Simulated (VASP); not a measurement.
Computed with LDA (Ceperley-Alder, Perdew-Zunger), VASP's LDA PAW potentials (set 64) (plane waves; VASP 6.6.1).

VASP ran on this input.

**INCAR**
```
! general
SYSTEM    =  Rb2Te
PREC      =  Accurate
ENCUT     =  400
LREAL     =  .FALSE.
LASPH     =  .TRUE.

! electronic loop
EDIFF     =  1E-8
NELM      =  100
ALGO      =  Normal
LMAXMIX   =  4

! smearing
ISMEAR    =  0
SIGMA     =  0.01

! output
LWAVE     =  .FALSE.
LCHARG    =  .FALSE.

! other
LEPSILON  =  .TRUE.
```

### KPOINTS
```
Automatic mesh
0
Gamma
5 5 5
```

POSCAR:
```
Rb2Te
1
    0.0000000000     4.1413630575     4.1413630575
    4.1413630575     0.0000000000     4.1413630575
    4.1413630575     4.1413630575     0.0000000000
Rb Te
2 1
Direct
  0.2500000000   0.2500000000   0.2500000000
  0.7500000000   0.7500000000   0.7500000000
  0.0000000000   0.0000000000   0.0000000000
```

POTCAR, in this order: Rb_sv Te (LDA.64 set). Program: vasp_std.

The resulting files:

OUTCAR:
```


 HEAD OF MICROSCOPIC STATIC DIELECTRIC TENSOR (INDEPENDENT PARTICLE, excluding Hartree and local field effects)
 ------------------------------------------------------
           4.304703    -0.000000    -0.000000
          -0.000000     4.304703     0.000000
           0.000000     0.000000     4.304703
 ------------------------------------------------------

 MACROSCOPIC STATIC DIELECTRIC TENSOR (including local field effects in DFT)
 ------------------------------------------------------
           3.628570    -0.000000     0.000000
           0.000000     3.628570    -0.000000
          -0.000000     0.000000     3.628570
 ------------------------------------------------------

 PIEZOELECTRIC TENSOR (including local field effects)  for field in x, y, z        (e  Angst)
          XX          YY          ZZ          XY          YZ          ZX
  --------------------------------------------------------------------------------
  x     0.00000     0.00000     0.00000     0.00000     0.00000     0.00000
  y     0.00000     0.00000     0.00000     0.00000     0.00000     0.00000
  z     0.00000     0.00000     0.00000     0.00000     0.00000     0.00000

 PIEZOELECTRIC TENSOR (including local field effects)  for field in x, y, z        (C/m^2)
          XX          YY          ZZ          XY          YZ          ZX
  --------------------------------------------------------------------------------
  x     0.00000     0.00000     0.00000     0.00000     0.00000     0.00000
  y     0.00000     0.00000     0.00000     0.00000     0.00000     0.00000
  z     0.00000     0.00000     0.00000     0.00000     0.00000     0.00000

 BORN EFFECTIVE CHARGES (including local field effects) (in |e|, cummulative output)
 ---------------------------------------------------------------------------------
 ion    1
    1     0.94356     0.00000     0.00000
    2     0.00000     0.94356     0.00000
    3     0.00000     0.00000     0.94356
 ion    2
    1     0.94356     0.00000     0.00000
    2     0.00000     0.94356     0.00000
    3     0.00000     0.00000     0.94356
 ion    3
    1    -1.88712     0.00000     0.00000
    2     0.00000    -1.88712     0.00000
    3     0.00000     0.00000    -1.88712
```
(Selected blocks of OUTCAR.)

The dielectric response may not be converged in the k-mesh; for small gaps it tends to come out too large.

The structure comes from a computed database's Rb2Te entry (Fm-3m); how it stands against other phases isn't given here. It was relaxed first, which changed the volume by -9 %.
